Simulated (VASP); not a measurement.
OSZICAR of a VASP run on Cs₂PdCl₄ (space group P4/mmm):

File OSZICAR:
```
       N       E                     dE             d eps       ncg     rms          rms(c)
DAV:   1     0.341070314341E+03    0.34107E+03   -0.17680E+04  1188   0.925E+02
DAV:   2     0.500920008857E+01   -0.33606E+03   -0.32616E+03  1634   0.231E+02
DAV:   3    -0.266662737436E+02   -0.31675E+02   -0.31477E+02  1352   0.813E+01
DAV:   4    -0.273426509518E+02   -0.67638E+00   -0.67537E+00  1432   0.133E+01
DAV:   5    -0.273579267153E+02   -0.15276E-01   -0.15270E-01  1358   0.194E+00    0.144E+01
DAV:   6    -0.262401169115E+02    0.11178E+01   -0.50775E+00  1232   0.150E+01    0.879E+00
DAV:   7    -0.260709709405E+02    0.16915E+00   -0.13689E+00  1278   0.861E+00    0.494E+00
DAV:   8    -0.260493904044E+02    0.21581E-01   -0.18320E-01  1384   0.206E+00    0.105E+00
DAV:   9    -0.260536042307E+02   -0.42138E-02   -0.23869E-02  1344   0.112E+00    0.486E-01
DAV:  10    -0.260580860501E+02   -0.44818E-02   -0.33661E-03  1320   0.286E-01    0.230E-01
DAV:  11    -0.260644885564E+02   -0.64025E-02   -0.41009E-03  1240   0.330E-01    0.132E-01
DAV:  12    -0.260659719547E+02   -0.14834E-02   -0.76806E-04  1308   0.130E-01    0.386E-02
DAV:  13    -0.260667200603E+02   -0.74811E-03   -0.45526E-04  1266   0.962E-02    0.313E-02
DAV:  14    -0.260667435547E+02   -0.23494E-04   -0.15485E-05  1406   0.210E-02    0.173E-02
DAV:  15    -0.260667549263E+02   -0.11372E-04   -0.11921E-05  1264   0.211E-02    0.664E-03
DAV:  16    -0.260667558021E+02   -0.87587E-06   -0.35855E-06  1252   0.937E-03
   1 F= -.26066756E+02 E0= -.26066756E+02  d E =-.584819E-14  mag=    -0.0000     0.0000     0.0000
```

Q: Which electronic solver shows in the log?

A: It is blocked Davidson (ALGO = Normal, or the opening steps of other solvers). The INCAR had ALGO = Normal.

Q: How was spin treated?

A: With non-collinear spinors: mag has three components.

Q: Can the final energy be trusted as converged?

A: Self-consistency was reached. It stopped with EDIFF = 1E-6, NELM = 100 (PBEsol GGA with spin-orbit coupling, plane waves, VASP's PBE PAW potentials (set 64)).

The structure comes from a measured Cs2PdCl4 entry of the Crystallography Open Database, whose conditions weren't checked, but the cell was scaled from the measured one. It was not relaxed at this level. The run is one of a series of settings (GGA_COMPAT = .FALSE., LNONCOLLINEAR = .TRUE., LSORBIT = .TRUE., MAGMOM = 0.0 0.0 0.0 0.0 0.0 0.0 0.0 0.0 0.0 0.0 0.0 0.0 0.0 0.0 0.0 0.0 0.0 0.0 0.0 0.0 0.0, program vasp_ncl against the base run), some of them coarse on purpose.
